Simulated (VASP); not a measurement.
A run of VASP 6.6.1:

File INCAR:

```
PREC = Accurate
ENCUT = 520
EDIFF = 1E-7
ISMEAR = -1
SIGMA = 0.05
LREAL = F
LASPH = T
NELM = 120
ALGO = Normal
ISIF = 2
LWAVE = F
LCHARG = T
ISPIN = 2
MAGMOM = 1 1 1 1 1 0 0
LORBIT = 11
LMAXMIX = 4
GGA = MK
LUSE_VDW = T
AGGAC = 0.0
PARAM1 = 0.1234
PARAM2 = 0.711357
ZAB_VDW = -1.8867
LELF = T
LVHAR = T
LVACPOTAV = T
NBANDS = 42
```

Contents of KPOINTS:

```
regular mesh
0
Gamma
  12 12 1
```

The input POSCAR:

```
Ni5C2
1.0
    2.4920000000      0.0000000000      0.0000000000
   -1.2460000000      2.1581353062      0.0000000000
    0.0000000000      0.0000000000     23.3360000000
Ni C
5 2
Direct
    0.0000000000      0.0000000000      0.2785395955
    0.3333333333      0.6666666667      0.3657010627
    0.6666666667      0.3333333333      0.4528625300
    0.0000000000      0.0000000000      0.5400239973
    0.3333333333      0.6666666667      0.6271854645
    0.3333333333      0.6666666667      0.7214604045
    0.6666666667      0.3333333333      0.7214604045
```

Potentials or basis: VASP PAW PBE potentials, release 64 (Ni, C).

The run is started by

```console
$ cat potpaw_PBE.64/Ni/POTCAR potpaw_PBE.64/C/POTCAR > POTCAR
$ mpirun -np 1 vasp_std > vasp.out
```

Hardware: 1 thread of AMD EPYC 9R45 96-Core Processor (Zen 5), with other jobs on the host.

Task: Estimate the wall time of this run.

Result: Run time: 9.7 min on 1 thread of AMD EPYC 9R45 96-Core Processor (Zen 5), on a shared host, peak memory 0.74 GiB. Counts: scf iterations 47, k points 19.
